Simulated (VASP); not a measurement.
Here is the system:

```xyz
3
Lattice="1.4868 -2.5751 0.0000 1.4868 2.5751 0.0000 0.0000 0.0000 3.2706" Properties=species:S:1:pos:R:3 pbc="T T T"
Al     0.0000     0.0000     3.2706
B      1.4868     0.8584     1.6353
B      1.4868    -0.8584     1.6353
```

Computed with r2SCAN meta-GGA, VASP's PBE PAW potentials (set 64) (plane waves; VASP). Settings: 600 eV cut-off, 12×12×10 Γ-centred mesh, first-order Methfessel-Paxton smearing of 0.10 eV, potentials Al B.

### Question
Predict the energy per atom (σ→0), pressure, band gap (on the k-mesh) with the smallest direct gap where there is one.

### Answer

```
Property                                                    Result
------------------------  ----------------------------------------
band gap (on the k-mesh)  none (metal, semimetal or under 0.01 eV)
energy per atom (σ→0)                               -7190 meV/atom
pressure                                                  2.72 GPa
```

Total energies compare only between runs with the same potentials, cut-off and functional.

The compound is AlB2 in the AlB2 type structure. This cell was strained or had an atom moved on purpose. The electron count is odd and the run is not spin-polarised, which forces a metal.
